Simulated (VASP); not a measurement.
# Li3Sn (Fm-3m) in VASP: a series of runs

Li3Sn is run at these levels: r2SCAN; tasks: single point.

Everything below comes from runs of VASP 6.6.1. Logs are shortened: lines on timing, memory, paths and dates and some standing lists are left out, and cuts for length are marked.

### Step 1. The cell of the first run

The structure is cubic, space group Fm-3m (No. 225). The conventional cell has a = 6.533 Å, b = 6.533 Å, c = 6.533 Å, α = 90.00°, β = 90.00°, γ = 90.00°. Within 3.7 Å of Li (site symmetry -43m) lie 10 Li at 2.83 to 3.27 Å and 4 Sn at 2.83 Å. Within 3.7 Å of Li (site symmetry m-3m) lie 8 Li at 2.83 Å and 6 Sn at 3.27 Å. Sn (site symmetry m-3m) has 14 Li at 2.83 to 3.27 Å within 3.7 Å.

### Step 2. Single point, r2SCAN

Contents of POSCAR:

```
Li3Sn
1.0
    0.0000000000      3.2665640000      3.2665640000
    3.2665640000      0.0000000000      3.2665640000
    3.2665640000      3.2665640000      0.0000000000
Li Sn
3 1
Direct
    0.2500000000      0.2500000000      0.2500000000
    0.7500000000      0.7500000000      0.7500000000
    0.5000000000      0.5000000000      0.5000000000
    0.0000000000      0.0000000000      0.0000000000
```

Contents of INCAR.step1:

```
PREC = Accurate ; ENCUT = 830
ISMEAR = -1 ; SIGMA = 0.1
LREAL = F ; LASPH = T
NELM = 120 ; NBANDS = 20
GGA = PE ; ALGO = Normal
EDIFF = 1E-5 ; LWAVE = T
LCHARG = F ; GGA_COMPAT = F
```

Contents of INCAR.step2:

```
PREC = Accurate ; ENCUT = 830
EDIFF = 1E-6 ; ISMEAR = -1
SIGMA = 0.1 ; LREAL = F
LASPH = T ; NELM = 120
ALGO = Normal ; ISIF = 2
LWAVE = F ; LCHARG = F
METAGGA = R2SCAN ; LMIXTAU = T
NBANDS = 20 ; ISTART = 1
GGA_COMPAT = F
```

Contents of KPOINTS:

```
Automatic mesh
0
Gamma
  5 5 5
```

Potentials or basis: VASP PAW PBE potentials, release 64 (Li_sv, Sn_d).

Launch:

```
$ cat potpaw_PBE.64/Li_sv/POTCAR potpaw_PBE.64/Sn_d/POTCAR > POTCAR
$ cp INCAR.step1 INCAR
$ mpirun -np 1 vasp_std > vasp.out
$ cp INCAR.step2 INCAR
$ mpirun -np 1 vasp_std > vasp.out
```

OUTCAR:

```text
PREC = Accurate
   ENCUT = 830
   EDIFF = 1E-6
   ISMEAR = -1
   LREAL = F
   LASPH = T
   NELM = 120
   ISIF = 2
   METAGGA = R2SCAN
   ISTART = 1

 ion  position               nearest neighbor table
   1  0.250  0.250  0.250-   4 2.83   4 2.83   4 2.83   4 2.83
   2  0.750  0.750  0.750-   4 2.83   4 2.83   4 2.83   4 2.83
   3  0.500  0.500  0.500-
   4  0.000  0.000  0.000-   1 2.83   2 2.83   2 2.83   2 2.83   2 2.83   1 2.83   1 2.83   1 2.83

  LATTYP: Found a face centered cubic cell.
 ALAT       =     6.5331280000

  Lattice vectors:

 A1 = (   0.0000000000,   3.2665640000,   3.2665640000)
 A2 = (   3.2665640000,   0.0000000000,   3.2665640000)
 A3 = (   3.2665640000,   3.2665640000,   0.0000000000)

Analysis of symmetry for initial positions (statically):
=====================================================================
 Subroutine PRICEL returns:
 Original cell was already a primitive cell.

 Routine SETGRP: Setting up the symmetry group for a
 face centered cubic supercell.

 Subroutine GETGRP returns: Found 48 space group operations
 (whereof 48 operations were pure point group operations)
 out of a pool of 48 trial point group operations.

The static configuration has the point symmetry O_h .

Analysis of symmetry for dynamics (positions and initial velocities):
=====================================================================
 Subroutine PRICEL returns:
 Original cell was already a primitive cell.

 Routine SETGRP: Setting up the symmetry group for a
 face centered cubic supercell.

 Subroutine GETGRP returns: Found 48 space group operations
 (whereof 48 operations were pure point group operations)
 out of a pool of 48 trial point group operations.

The dynamic configuration has the point symmetry O_h .

 Subroutine INISYM returns: Found 48 space group operations
 (whereof 48 operations are pure point group operations),
 and found     1 'primitive' translations

----------------------------------------------------------------------------------------

                                     Primitive cell

  volume of cell :      69.7114

  direct lattice vectors                    reciprocal lattice vectors
     0.000000000  3.266564000  3.266564000    -0.153066035  0.153066035  0.153066035
     3.266564000  0.000000000  3.266564000     0.153066035 -0.153066035  0.153066035
     3.266564000  3.266564000  0.000000000     0.153066035  0.153066035 -0.153066035

  length of vectors
     4.619619111  4.619619111  4.619619111     0.265118150  0.265118150  0.265118150

  position of ions in fractional coordinates (direct lattice)
     0.250000000  0.250000000  0.250000000
     0.750000000  0.750000000  0.750000000
     0.500000000  0.500000000  0.500000000
     0.000000000  0.000000000  0.000000000

  ion indices of the primitive-cell ions
   primitive index   ion index
                 1           1
                 2           2
                 3           3
                 4           4

----------------------------------------------------------------------------------------

 KPOINTS: Automatic mesh

Automatic generation of k-mesh.
 Grid dimensions read from file:
 generate k-points for:    5    5    5

 Generating k-lattice:

  Cartesian coordinates                     Fractional coordinates (reciprocal lattice)
    -0.030613207  0.030613207  0.030613207     0.200000000  0.000000000  0.000000000
     0.030613207 -0.030613207  0.030613207     0.000000000  0.200000000  0.000000000
     0.030613207  0.030613207 -0.030613207     0.000000000  0.000000000  0.200000000

  Length of vectors
     0.053023630  0.053023630  0.053023630

  Shift w.r.t. Gamma in fractional coordinates (k-lattice)
     0.000000000  0.000000000  0.000000000

 Subroutine IBZKPT returns following result:
 ===========================================

 Found     10 irreducible k-points:

 Following reciprocal coordinates:
            Coordinates               Weight
  0.000000  0.000000  0.000000      1.000000
  0.200000  0.000000  0.000000      8.000000
  0.400000  0.000000  0.000000      8.000000
  0.200000  0.200000  0.000000      6.000000
  0.400000  0.200000  0.000000     24.000000
 -0.400000  0.200000  0.000000     24.000000
 -0.200000  0.200000  0.000000     12.000000
  0.400000  0.400000  0.000000      6.000000
 -0.400000  0.400000  0.000000     12.000000
 -0.400000  0.400000  0.200000     24.000000
   k-points           NKPTS =     10   k-points in BZ     NKDIM =     10   number of bands    NBANDS=     20
   number of dos      NEDOS =    301   number of ions     NIONS =      4
   total plane-waves  NPLWV = 110592
   dimension x,y,z NGX =    48 NGY =   48 NGZ =   48
   dimension x,y,z NGXF=    96 NGYF=   96 NGZF=   96
   ions per type =               3   1
   NGX,Y,Z   is equivalent  to a cutoff of  17.27, 17.27, 17.27 a.u.
   NGXF,Y,Z  is equivalent  to a cutoff of  34.55, 34.55, 34.55 a.u.
 SYSTEM =  unknown system
   PREC   = accura    normal or accurate (medium, high low for compatibility)
   ISTART =      1    job   : 0-new  1-cont  2-samecut
   ICHARG =      0    charge: 1-file 2-atom 10-const
   ISPIN  =      1    spin polarized calculation?
   LNONCOLLINEAR =      F non collinear calculations
   LSORBIT =      F    spin-orbit coupling
   LASPH  =      T    aspherical Exc in radial PAW
   ENCUT  =  830.0 eV  61.00 Ry    7.81 a.u.  10.85 10.85 10.85*2*pi/ulx,y,z
   NELM   =    120;   NELMIN=  2; NELMDL=  0     # of ELM steps
   EDIFF  = 0.1E-05   stopping-criterion for ELM
   LREAL  =      F    real-space projection
   EDIFFG = 0.1E-04   stopping-criterion for IOM
   NSW    =      0    number of steps for IOM
   IBRION =     -1    ionic relax: 0-MD 1-quasi-New 2-CG
   NFREE  =      0    steps in history (QN), initial steepest desc. (CG)
   ISIF   =      2    stress and relaxation
   ISYM   =      2    0-nonsym 1-usesym 2-fastsym
   POTIM  = 0.5000    time-step for ionic-motion
   TEBEG  =    0.0;   TEEND  =   0.0 temperature during run
   PSTRESS=    0.0 pullay stress
   NELECT =      23.0000    total number of electrons
   NUPDOWN=      -1.0000    fix difference up-down
   EMIN   =  10.00;   EMAX   =-10.00  energy-range for DOS
   EFERMI =   0.00;   METHOD = LEGACY
   ISMEAR =    -1;   SIGMA  =   0.10  broadening in eV -4-tet -1-fermi 0-gaus
   EFERMI_NEDOS =   21; number of points for ismear=-14 and -15
   IALGO  =     38    algorithm
   IMIX   =      4    mixing-type and parameters
     AMIX     =   0.40;   BMIX     =  1.00
     AMIX_MAG =   1.60;   BMIX_MAG =  1.00
  volume/ion in A,a.u.               =      17.43       117.61
  Fermi-wavevector in a.u.,A,eV,Ry     =   1.131227  2.137708 17.411016  1.279674
  Thomas-Fermi vector in A             =   2.267925
   LORBIT       =      0    0 simple, 1 ext, 2 COOP (PROOUT), +10 PAW based schemes
   METAGGA = R2SCAN    functional components
   LHFCALC =     F    Hartree Fock is set to
   AEXX    =    0.0000 exact exchange contribution
   IVDW    =     0    specifies the selected vdW correction
   LEPSILON=     F    determine dielectric tensor
   LRPA    =     F    only Hartree local field effects (RPA)
 non-spin polarized calculation
  energy-cutoff  :      830.00
  volume of cell :       69.71
 maximum number of plane-waves:      3792
 NGX is ok and might be reduce to    48
   NGX = 21   NGY = 21   NGZ = 21

 number of electron      22.9999999 magnetization

 Free energy of the ion-electron system (eV)
  ---------------------------------------------------
  ext. energy  EPLUGINS =         0.00000000
  ---------------------------------------------------
  free energy    TOTEN  =       -33.67969484 eV

  energy without entropy =      -33.63133520  energy(sigma->0) =      -33.65551502

 E-fermi :   3.5933     XC(G=0):  -9.4783

 val. band max:        3.5852762164   @ k =   0.2000   0.2000   0.0000
 cond. band min:       4.2341588252   @ k =   0.4000   0.0000   0.0000
 fundamental gap:      0.6488826088
 Fermi energy:         3.5933114388

 k-point     1 :       0.0000    0.0000    0.0000
  band No.  band energies     occupation
      1     -44.2994      2.00000
      2     -43.5507      2.00000
      3     -43.5411      2.00000
      4     -17.4272      2.00000
      5     -17.4272      2.00000
      6     -17.4272      2.00000
[... 12 lines left out ...]
     19       9.7569      0.00000
     20      11.9108      0.00000

 k-point     2 :       0.2000    0.0000    0.0000
  band No.  band energies     occupation
      1     -44.2993      2.00000
      2     -43.5499      2.00000
      3     -43.5421      2.00000
      4     -17.4254      2.00000
      5     -17.4254      2.00000
      6     -17.4254      2.00000
[... 12 lines left out ...]
     19      10.8105      0.00000
     20      14.3318      0.00000

 k-point     3 :       0.4000    0.0000    0.0000
  band No.  band energies     occupation
      1     -44.2990      2.00000
      2     -43.5475      2.00000
      3     -43.5445      2.00000
      4     -17.4229      2.00000
      5     -17.4229      2.00000
      6     -17.4225      2.00000
[... 12 lines left out ...]
     19      13.9480      0.00000
     20      15.1954      0.00000

 k-point     4 :       0.2000    0.2000    0.0000
  band No.  band energies     occupation
      1     -44.2992      2.00000
      2     -43.5497      2.00000
      3     -43.5422      2.00000
      4     -17.4271      2.00000
      5     -17.4234      2.00000
      6     -17.4234      2.00000
[... 12 lines left out ...]
     19      10.9962      0.00000
     20      12.4587      0.00000

 k-point     5 :       0.4000    0.2000    0.0000
  band No.  band energies     occupation
      1     -44.2990      2.00000
      2     -43.5482      2.00000
      3     -43.5439      2.00000
      4     -17.4252      2.00000
      5     -17.4206      2.00000
      6     -17.4205      2.00000
[... 12 lines left out ...]
     19      13.8438      0.00000
     20      14.9699      0.00000

 k-point     6 :      -0.4000    0.2000    0.0000
  band No.  band energies     occupation
      1     -44.2989      2.00000
      2     -43.5464      2.00000
      3     -43.5457      2.00000
      4     -17.4228      2.00000
      5     -17.4205      2.00000
      6     -17.4205      2.00000
[... 12 lines left out ...]
     19      13.0575      0.00000
     20      16.1666      0.00000

 k-point     7 :      -0.2000    0.2000    0.0000
  band No.  band energies     occupation
      1     -44.2991      2.00000
      2     -43.5486      2.00000
      3     -43.5434      2.00000
      4     -17.4235      2.00000
      5     -17.4232      2.00000
      6     -17.4228      2.00000
[... 12 lines left out ...]
     19      13.4344      0.00000
     20      14.8879      0.00000

 k-point     8 :       0.4000    0.4000    0.0000
  band No.  band energies     occupation
      1     -44.2989      2.00000
      2     -43.5480      2.00000
      3     -43.5441      2.00000
      4     -17.4270      2.00000
      5     -17.4172      2.00000
      6     -17.4172      2.00000
[... 12 lines left out ...]
     19      14.9037      0.00000
     20      14.9037      0.00000

 k-point     9 :      -0.4000    0.4000    0.0000
  band No.  band energies     occupation
      1     -44.2988      2.00000
      2     -43.5471      2.00000
      3     -43.5450      2.00000
      4     -17.4252      2.00000
      5     -17.4172      2.00000
      6     -17.4171      2.00000
[... 12 lines left out ...]
     19      14.1580      0.00000
     20      15.9991      0.00000

 k-point    10 :      -0.4000    0.4000    0.2000
  band No.  band energies     occupation
      1     -44.2988      2.00000
      2     -43.5469      2.00000
      3     -43.5452      2.00000
      4     -17.4232      2.00000
      5     -17.4205      2.00000
      6     -17.4172      2.00000
[... 12 lines left out ...]
     19      13.9984      0.00000
     20      15.3910      0.00000

------------------------ aborting loop because EDIFF is reached ----------------------------------------

  FORCE on cell =-STRESS in cart. coord.  units (eV):
  Direction    XX          YY          ZZ          XY          YZ          ZX
  --------------------------------------------------------------------------------------
  -------------------------------------------------------------------------------------
  Total        0.0937604      0.0937604      0.0937604     -0.0000000     -0.0000000      0.0000000
  in kB        2.1548976      2.1548976      2.1548976     -0.0000000     -0.0000000      0.0000000
  external PRESSURE =       2.1548976 kB  Pullay stress =       0.0000000 kB

 VOLUME and BASIS-vectors are now :
 -----------------------------------------------------------------------------
  energy-cutoff  :      830.00
  volume of cell :       69.71
      direct lattice vectors                 reciprocal lattice vectors
     0.000000000  3.266564000  3.266564000    -0.153066035  0.153066035  0.153066035
     3.266564000  0.000000000  3.266564000     0.153066035 -0.153066035  0.153066035
     3.266564000  3.266564000  0.000000000     0.153066035  0.153066035 -0.153066035

 POSITION                                       TOTAL-FORCE (eV/Angst)
 -----------------------------------------------------------------------------------
      1.63328      1.63328      1.63328         0.000000      0.000000      0.000000
      4.89985      4.89985      4.89985        -0.000000     -0.000000     -0.000000
      3.26656      3.26656      3.26656         0.000000      0.000000     -0.000000
      0.00000      0.00000      0.00000         0.000000      0.000000     -0.000000
 -----------------------------------------------------------------------------------
    total drift:                               -0.000000     -0.000000     -0.000000

  FREE ENERGIE OF THE ION-ELECTRON SYSTEM (eV)
  ---------------------------------------------------
  free  energy   TOTEN  =       -33.6796948396 eV

  energy  without entropy=      -33.6313352041  energy(sigma->0) =      -33.65551502
```

It took 6.9 min on 1 thread of Intel Xeon 8259CL, shared host; peak memory 0.37 GiB.

What came out:

| Quantity | Value |
| --- | --- |
| Free energy | -33.6797 eV |
| Pressure | 0.2 GPa |
| Band gap on the k mesh | zero (an odd number of electrons rules out a gap without spin polarisation) |

Caveat: the PAW data sets were made with another functional, which shifts forces and pressure a little; spin-orbit coupling is left out, which moves the levels of the heavy elements.

### Step 3. Single point, r2SCAN

POSCAR is that of step 2.

Contents of INCAR.step1:

```
  ALGO = Normal
  EDIFF = 1E-5
  ENCUT = 830
  GGA = PE
  GGA_COMPAT = F
  ISMEAR = -5
  LASPH = T
  LCHARG = F
  LREAL = F
  LWAVE = T
  NBANDS = 20
  NELM = 120
  PREC = Accurate
  SIGMA = 0.1
```

Contents of INCAR.step2:

```
  ALGO = Normal
  EDIFF = 1E-6
  ENCUT = 830
  GGA_COMPAT = F
  ISIF = 2
  ISMEAR = -5
  ISTART = 1
  LASPH = T
  LCHARG = T
  LELF = T
  LMIXTAU = T
  LREAL = F
  LVHAR = T
  LWAVE = F
  METAGGA = R2SCAN
  NBANDS = 20
  NELM = 120
  PREC = Accurate
  SIGMA = 0.1
```

Contents of KPOINTS:

```
k-points
0
Gamma
  5 5 5
```

Potentials or basis: VASP PAW PBE potentials, release 64 (Li_sv, Sn_d).

Launch:

```
$ cat potpaw_PBE.64/Li_sv/POTCAR potpaw_PBE.64/Sn_d/POTCAR > POTCAR
$ cp INCAR.step1 INCAR
$ mpirun -np 1 vasp_std > vasp.out
$ cp INCAR.step2 INCAR
$ mpirun -np 1 vasp_std > vasp.out
```

Wall time 7.8 min (1 thread of Intel Xeon 8259CL, shared host); peak memory 0.37 GiB.

It converged, with:

| Property | Result |
| --- | --- |
| Free energy | -33.6550 eV |
| Pressure | 0.2 GPa |
| Band gap on the k mesh | zero (an odd number of electrons rules out a gap without spin polarisation) |

Levels at points of the mesh, in eV from the Fermi level:
| k point | band 10 | band 11 | band 12 | band 13 | band 14 | band 15 |
| --- | --- | --- | --- | --- | --- | --- |
| (0.00, 0.00, 0.00) | 1.44 | 1.44 | 1.44 | 3.85 | 3.85 | 3.85 |

Caveat: the PAW data sets were made with another functional, which shifts forces and pressure a little; spin-orbit coupling is left out, which moves the levels of the heavy elements; tetrahedron occupations give inexact forces and stress in metals.

The gap in the log of VASP goes by the Fermi energy; the results here count the filled bands.